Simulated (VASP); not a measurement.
```
SrCl2
1.0
    0.00000     3.43369     3.46480
    3.49631     0.00000     3.46480
    3.49631     3.43369     0.00000
Sr Cl
1 2
Cartesian
  0.00000   0.00000   0.00000
  1.74816   1.71684   1.73240
  5.32383   5.15053   5.19720
```

The base run (VASP): PBE GGA, plane waves, VASP's PBE PAW potentials (set 64). Numerical set-up: 400 eV cut-off, 5×5×5 Γ-centred mesh, Gaussian smearing of 0.050 eV, potentials Sr_sv Cl.

One setting is varied; ΔE counts from the base run. The base run took about 20 core-seconds. The timings are rough (shared machines, no repeats); factors under 2 mean little.

Pressures at a finite cut-off, here 400 eV, hold a Pulay part, which wasn't tested here.

```
setting         cost over the base run  electronic steps  ΔE (meV/atom)  pressure (GPa)
--------------  ----------------------  ----------------  -------------  --------------
SYMPREC = 1E-3    within a factor of 2                14            0.0            1.93
ISYM = 1          within a factor of 2                14            0.0            1.93
base run                     reference                14            0.0            1.93
ISYM = 0          within a factor of 2                14            0.0            1.93
ISYM = -1                about 2 times                14            0.0            1.93
```

Left out are runs that failed, have no time on record or changed the cell.

The compound is SrCl2 in the fluorite structure. The cell was not relaxed at this level, it is distorted from the ideal structure.
